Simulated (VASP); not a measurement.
# Adsorption sites of N on Au(111), part 2 of 8

Where does N sit on Au(111), and how strongly does it bind?

VASP 6.6.1, plane waves and PAW; the level of theory is named at each step.

So far. Step 3 (The bulk reference, job self-consistent run, k-mesh …): The run ends at a pressure of 0.19 GPa.

### Step 4. Relaxing the slab

Level of this step: PBEsol; plane waves and PAW (Au) (VASP).

System of this step: Au(111). The cell holds 12 atoms: 12 Au. Cell: a = 5.772 Å, b = 5.772 Å, c = 19.713 Å, α = 90.0°, β = 90.0°, γ = 60.0°. It derives from Au. 3 layers of fcc Au, cut at this functional's lattice. Vacuum lies along c.

The free atoms relax, while those held by selective dynamics keep their cut positions.

File INCAR:

```
SYSTEM = Au
PREC = Normal
ENCUT = 440
EDIFF = 1E-05
NELM = 120
ISMEAR = 1
SIGMA = 0.15
LREAL = .FALSE.
ALGO = Fast
GGA = PS
NBANDS = 81
LASPH = .TRUE.
LORBIT = 11
LWAVE = .FALSE.
LCHARG = .FALSE.
KPAR = 4
IBRION = 2
NSW = 40
ISIF = 2
EDIFFG = -0.03
POTIM = 0.4
MAXMIX = 40
IDIPOL = 3
LDIPOL = .TRUE.
DIPOL = 0.5 0.5 0.5
```

File POSCAR:

```
Au
1.0
    5.7719334496      0.0000000000      0.0000000000
    2.8859667248      4.9986409963      0.0000000000
    0.0000000000      0.0000000000     19.7127639270
Au
12
Selective dynamics
Direct
    0.1666666700      0.1666666700      0.3804641500  F F F
    0.6666666700      0.1666666700      0.3804641500  F F F
    0.1666666700      0.6666666700      0.3804641500  F F F
    0.6666666700      0.6666666700      0.3804641500  F F F
    0.8333333300      0.3333333300      0.5000000000  T T T
    0.3333333300      0.3333333300      0.5000000000  T T T
    0.8333333300      0.8333333300      0.5000000000  T T T
    0.3333333300      0.8333333300      0.5000000000  T T T
    0.0000000000      0.0000000000      0.6195358500  T T T
    0.5000000000      0.0000000000      0.6195358500  T T T
    0.0000000000      0.5000000000      0.6195358500  T T T
    0.5000000000      0.5000000000      0.6195358500  T T T
```

File KPOINTS:

```
Automatic mesh
0
Gamma
6 6 1
0 0 0
```

PAW data sets: Au (PBE family, release 64).

Started as:

```sh
$ mpirun -np 4 vasp_std
```

The program printed:

```text
[banner, memory and clock lines left out]
running    4 mpi-ranks, on    1 nodes
 distrk:  each k-point on    1 cores,    4 groups
 distr:  one band on    1 cores,    1 groups

 POSCAR found type information on POSCAR Au
 POSCAR found :  1 types and      12 ions
 [... a notice as in an earlier step ...]

 LDA part: xc-table for (Slater+PW92), standard interpolation
 POSCAR, INCAR and KPOINTS ok, starting setup
 FFT: planning ... GRIDC
 FFT: planning ... GRID_SOFT
 FFT: planning ... GRID
 WAVECAR not read
 entering main loop
       N       E                     dE             d eps       ncg     rms          rms(c)
DAV:   1     0.835175758866E+03    0.83518E+03   -0.53918E+04  1134   0.122E+03
DAV:   2     0.303942306166E+01   -0.83214E+03   -0.77630E+03  1330   0.267E+02
DAV:   3    -0.461819430823E+02   -0.49221E+02   -0.47166E+02  1282   0.594E+01
DAV:   4    -0.473611908070E+02   -0.11792E+01   -0.11746E+01  1418   0.935E+00
DAV:   5    -0.473890167475E+02   -0.27826E-01   -0.27797E-01  1295   0.141E+00    0.271E+01
RMM:   6    -0.436217259275E+02    0.37673E+01   -0.10239E+01  1139   0.120E+01    0.181E+01
RMM:   7    -0.435085460863E+02    0.11318E+00   -0.22284E+00  1143   0.462E+00    0.723E+00
RMM:   8    -0.434720309247E+02    0.36515E-01   -0.47895E-01  1139   0.250E+00    0.125E+00
RMM:   9    -0.434604679285E+02    0.11563E-01   -0.37853E-02  1155   0.638E-01    0.356E-01
RMM:  10    -0.434618249144E+02   -0.13570E-02   -0.10750E-02  1164   0.261E-01    0.189E-01
RMM:  11    -0.434623975841E+02   -0.57267E-03   -0.20455E-03  1165   0.144E-01    0.637E-02
RMM:  12    -0.434627567819E+02   -0.35920E-03   -0.47877E-04  1259   0.527E-02    0.274E-02
RMM:  13    -0.434628099523E+02   -0.53170E-04   -0.74397E-05   895   0.217E-02    0.180E-02
RMM:  14    -0.434629607611E+02   -0.15081E-03   -0.31962E-05   719   0.144E-02    0.367E-03
RMM:  15    -0.434630039508E+02   -0.43190E-04   -0.95686E-06   685   0.809E-03    0.616E-03
RMM:  16    -0.434630739040E+02   -0.69953E-04   -0.21124E-05   703   0.810E-03    0.932E-03
RMM:  17    -0.434630824696E+02   -0.85656E-05   -0.30262E-06   535   0.406E-03
   1 F= -.43463082E+02 E0= -.43460408E+02  d E =-.434631E+02
 curvature:   0.00 expect dE= 0.000E+00 dE for cont linesearch  0.000E+00
 trial: gam= 0.00000 g(F)=  0.236E-02 g(S)=  0.000E+00 ort = 0.000E+00 (trialstep = 0.100E+01)
 search vector abs. value=  0.236E-02
 bond charge predicted
       N       E                     dE             d eps       ncg     rms          rms(c)
DAV:   1    -0.434647267707E+02   -0.16529E-02   -0.59368E-01  1224   0.221E+00    0.954E-02
RMM:   2    -0.434652111332E+02   -0.48436E-03   -0.50604E-03  1142   0.317E-01    0.121E-01
RMM:   3    -0.434652541577E+02   -0.43024E-04   -0.82781E-04  1167   0.129E-01    0.891E-02
RMM:   4    -0.434652443915E+02    0.97662E-05   -0.19750E-04  1142   0.597E-02    0.253E-02
RMM:   5    -0.434652490543E+02   -0.46628E-05   -0.40319E-05   866   0.275E-02
   2 F= -.43465249E+02 E0= -.43462934E+02  d E =-.216658E-02
[...]
3 F= -.43469718E+02 E0= -.43468313E+02  d E =-.663540E-02
[...]
4 F= -.43470015E+02 E0= -.43469981E+02  d E =-.693278E-02
[...]
5 F= -.43471234E+02 E0= -.43470617E+02  d E =-.815145E-02
[...]
6 F= -.43473499E+02 E0= -.43473111E+02  d E =-.226491E-02
[...]
7 F= -.43478602E+02 E0= -.43478778E+02  d E =-.736771E-02
 curvature:  -4.81 expect dE=-0.382E-02 dE for cont linesearch -0.177E-02
 ZBRENT: increasing intervall
 opt :   8.2358  next Energy=   -43.480951 (dE=-0.972E-02)
 bond charge predicted
       N       E                     dE             d eps       ncg     rms          rms(c)
DAV:   1    -0.434501755842E+02    0.28424E-01   -0.38756E+01  1134   0.181E+01    0.572E-01
RMM:   2    -0.434764432807E+02   -0.26268E-01   -0.22963E-01  1140   0.240E+00    0.271E-01
RMM:   3    -0.434801164589E+02   -0.36732E-02   -0.48889E-02  1175   0.969E-01    0.673E-02
RMM:   4    -0.434813253464E+02   -0.12089E-02   -0.10805E-02  1292   0.391E-01    0.546E-02
RMM:   5    -0.434815867020E+02   -0.26136E-03   -0.26431E-03  1322   0.160E-01    0.396E-02
RMM:   6    -0.434815902378E+02   -0.35358E-05   -0.49651E-04  1153   0.681E-02    0.307E-02
RMM:   7    -0.434815852735E+02    0.49643E-05   -0.13789E-04   915   0.332E-02    0.260E-02
RMM:   8    -0.434815895324E+02   -0.42589E-05   -0.44669E-05   859   0.207E-02
   8 F= -.43481590E+02 E0= -.43482673E+02  d E =-.103556E-01
 curvature:  -6.39 expect dE=-0.248E-03 dE for cont linesearch -0.892E-04
 trial: gam= 0.00000 g(F)=  0.389E-04 g(S)=  0.000E+00 ort =-0.299E-03 (trialstep = 0.231E+01)
 search vector abs. value=  0.389E-04
 reached required accuracy - stopping structural energy minimisation
```

The job ended after 8.7 min (4 MPI ranks of Intel Xeon Platinum 8259CL at 2.50GHz (Skylake/Cascade Lake), shared host; peak memory 1.8 GiB).

From OUTCAR (step 4):

```text
  LATTYP: Found a hexagonal cell.
 ALAT       =     5.7719334496
 C/A-ratio  =     3.4152791433

 Subroutine GETGRP returns: Found 12 space group operations
 (whereof  6 operations were pure point group operations)

The static configuration has the point symmetry C_3v.
 The point group associated with its full space group is D_3d.

 Found      7 irreducible k-points:

   k-points           NKPTS =      7   k-points in BZ     NKDIM =      7   number of bands    NBANDS=     81

   dimension x,y,z NGX =    30 NGY =   30 NGZ =  108
   dimension x,y,z NGXF=    60 NGYF=   60 NGZF=  216

   ENCUT  =  440.0 eV  32.34 Ry    5.69 a.u.   9.87  9.87 33.72*2*pi/ulx,y,z

   NELECT =     132.0000    total number of electrons

 dipolmoment           0.000000      0.000000     -0.000578 electrons x Angstroem

 E-fermi :  -0.1583

 k-point     1 :       0.0000    0.0000    0.0000
  band No.  band energies     occupation
    ...
     59      -1.6247      2.00000
     60      -1.6247      2.00000
     61      -1.5999      2.00000
     62      -1.5999      2.00000
     63      -1.5999      2.00000
     64       0.0652     -0.05617
     65       0.0652     -0.05617
     66       0.0652     -0.05617
     67       0.1539     -0.01218
     68       1.0771     -0.00000
    ...

 k-point     2 :       0.1667    0.0000    0.0000
  band No.  band energies     occupation
    ...
     61      -1.8262      2.00000
     62      -1.7933      2.00000
     63      -1.4513      2.00000
     64      -1.3950      2.00000
     65      -0.4798      2.00979
     66      -0.0398      0.02508
     67      -0.0398      0.02508
     68       0.7059     -0.00000
     69       0.9157     -0.00000
     70       0.9157     -0.00000
    ...

  Total      -15.2644463    -15.2644463     -0.0882643      0.0000000      0.0000000      0.0000000
  in kB      -43.0002376    -43.0002376     -0.2486424      0.0000000      0.0000000      0.0000000
  external PRESSURE =     -28.7497059 kB  Pullay stress =       0.0000000 kB

  energy-cutoff  :      440.00
  volume of cell :      568.75
      direct lattice vectors                 reciprocal lattice vectors
     5.771933450  0.000000000  0.000000000     0.173252171 -0.100027187  0.000000000
     2.885966725  4.998640996  0.000000000     0.000000000  0.200054375  0.000000000
     0.000000000  0.000000000 19.712763927     0.000000000  0.000000000  0.050728554

 POSITION                                       TOTAL-FORCE (eV/Angst)
 -----------------------------------------------------------------------------------
      1.44298      0.83311      7.50000        -0.000000     -0.000000      0.014323
      4.32895      0.83311      7.50000         0.000000     -0.000000      0.014323
      2.88597      3.33243      7.50000         0.000000     -0.000000      0.014323
      5.77193      3.33243      7.50000         0.000000     -0.000000      0.014323
      5.77193      1.66621      9.89978        -0.000000     -0.000000     -0.015801
      2.88597      1.66621      9.89978         0.000000      0.000000     -0.015801
      7.21492      4.16553      9.89978        -0.000000      0.000000     -0.015801
      4.32895      4.16553      9.89978        -0.000000      0.000000     -0.015801
      0.00000      0.00000     12.29478        -0.000000     -0.000000      0.001478
      2.88597      0.00000     12.29478        -0.000000     -0.000000      0.001478
      1.44298      2.49932     12.29478        -0.000000     -0.000000      0.001478
      4.32895      2.49932     12.29478        -0.000000     -0.000000      0.001478
 -----------------------------------------------------------------------------------
    total drift:                               -0.000002     -0.000001     -0.004604

  FREE ENERGIE OF THE ION-ELECTRON SYSTEM (eV)
  ---------------------------------------------------
  free  energy   TOTEN  =       -43.4815895324 eV

  energy  without entropy=      -43.4848386882  energy(sigma->0) =      -43.48267258

 vacuum level on the upper side and lower side of the slab         4.874         4.893

 total charge
# of ion       s       p       d       tot
------------------------------------------
    1        0.556   0.269   8.740   9.565
    2        0.556   0.269   8.740   9.565
    3        0.556   0.269   8.740   9.565
    4        0.556   0.269   8.740   9.565
    5        0.524   0.321   8.767   9.612
    6        0.524   0.321   8.767   9.612
    7        0.524   0.321   8.767   9.612
    8        0.524   0.321   8.767   9.612
    9        0.556   0.270   8.740   9.566
   10        0.556   0.270   8.740   9.566
   11        0.556   0.270   8.740   9.566
   12        0.556   0.270   8.740   9.566
--------------------------------------------------
tot          6.543   3.443 104.986 114.972

[... 1 part as in an earlier step ...]

[... 7 further parts left out ...]
```

CONTCAR:

```
Au
   1.00000000000000
     5.7719334495999997    0.0000000000000000    0.0000000000000000
     2.8859667247999998    4.9986409962999998    0.0000000000000000
     0.0000000000000000    0.0000000000000000   19.7127639270000010
  Au
    12
Selective dynamics
Direct
     0.1666666699999979    0.1666666699999979    0.3804641500000017   F   F   F
     0.6666666699999979    0.1666666699999979    0.3804641500000017   F   F   F
     0.1666666699999979    0.6666666699999979    0.3804641500000017   F   F   F
     0.6666666699999979    0.6666666699999979    0.3804641500000017   F   F   F
     0.8333333300000021    0.3333333300000021    0.5022012786451441   T   T   T
     0.3333333300000021    0.3333333300000021    0.5022012786451441   T   T   T
     0.8333333300000021    0.8333333300000021    0.5022012786451441   T   T   T
     0.3333333300000021    0.8333333300000021    0.5022012786451441   T   T   T
     0.0000000000000000    0.0000000000000000    0.6236963651852294   T   T   T
     0.5000000000000000    0.0000000000000000    0.6236963651852294   T   T   T
     0.0000000000000000    0.5000000000000000    0.6236963651852294   T   T   T
     0.5000000000000000    0.5000000000000000    0.6236963651852294   T   T   T
```

The run keeps the 6 symmetry operations of its start, so it cannot find a distortion of lower symmetry.

Step by step:

| step | energy less that of the first step (eV) | largest force (eV/Å) |
| --- | --- | --- |
| 1 | 0.0000 | 0.1237 |
| 2 | -0.0022 | 0.0949 |
| 3 | -0.0066 | 0.0800 |
| 4 | -0.0069 | 0.1896 |
| 5 | -0.0082 | 0.1365 |
| 6 | -0.0104 | 0.1201 |
| 7 | -0.0155 | 0.0717 |
| 8 | -0.0185 | 0.0158 |

The atoms that moved most (Å):

| atom | dx | dy | dz | length |
| --- | --- | --- | --- | --- |
| Au12 | 0.000 | 0.000 | 0.082 | 0.082 |
| Au11 | 0.000 | 0.000 | 0.082 | 0.082 |
| Au10 | 0.000 | 0.000 | 0.082 | 0.082 |
| Au9 | 0.000 | 0.000 | 0.082 | 0.082 |
| Au8 | 0.000 | 0.000 | 0.043 | 0.043 |
| Au7 | 0.000 | 0.000 | 0.043 | 0.043 |
| Au6 | 0.000 | 0.000 | 0.043 | 0.043 |
| Au5 | 0.000 | 0.000 | 0.043 | 0.043 |

The relaxed structure:

```cif
data_structure
_symmetry_space_group_name_H-M 'P 1'
_symmetry_Int_Tables_number 1
_cell_length_a 5.7719
_cell_length_b 5.7719
_cell_length_c 19.7128
_cell_angle_alpha 90.000
_cell_angle_beta 90.000
_cell_angle_gamma 60.000
_cell_volume 568.75
loop_
_atom_site_label
_atom_site_type_symbol
_atom_site_fract_x
_atom_site_fract_y
_atom_site_fract_z
_atom_site_occupancy
Au1 Au 0.16667 0.16667 0.38046 1
Au2 Au 0.66667 0.16667 0.38046 1
Au3 Au 0.16667 0.66667 0.38046 1
Au4 Au 0.66667 0.66667 0.38046 1
Au5 Au 0.83333 0.33333 0.50220 1
Au6 Au 0.33333 0.33333 0.50220 1
Au7 Au 0.83333 0.83333 0.50220 1
Au8 Au 0.33333 0.83333 0.50220 1
Au9 Au 0.00000 0.00000 0.62370 1
Au10 Au 0.50000 0.00000 0.62370 1
Au11 Au 0.00000 0.50000 0.62370 1
Au12 Au 0.50000 0.50000 0.62370 1
```

Numbers from this step:

| Property | Result |
| --- | --- |
| electronic cycles | 74 |
| electrons | 132 |
| free energy (TOTEN) | -43.48 eV |
| energy at zero smearing | -43.48 eV |
| Fermi energy | -0.1583 eV |
| dipole moment | 0, 0, -5.78e-4 e·Å |

The run ended after 8 ionic steps, 0.019 eV below its first step, once the forces on the free atoms met EDIFFG = -0.03.

(Continued in part 3 of 8.)

[Lines on the potential files, build, host, timing and source positions are cut from VASP's logs without a mark.]

[Logs are printed without paths, hosts, clocks, repeated set-up lines and the standing remarks that a program may print on its own settings, such as how far it seeks lower states.]

[Hosts, paths, dates, database ids (printed as entryN), source tags and the programs' standing remarks are cut or masked in the printed files.]

[Runs that stopped without an error message from VASP are left out.]

[In band tables of VASP the shares of atoms and orbitals are scaled to a sum of 1 inside the atoms' spheres.]
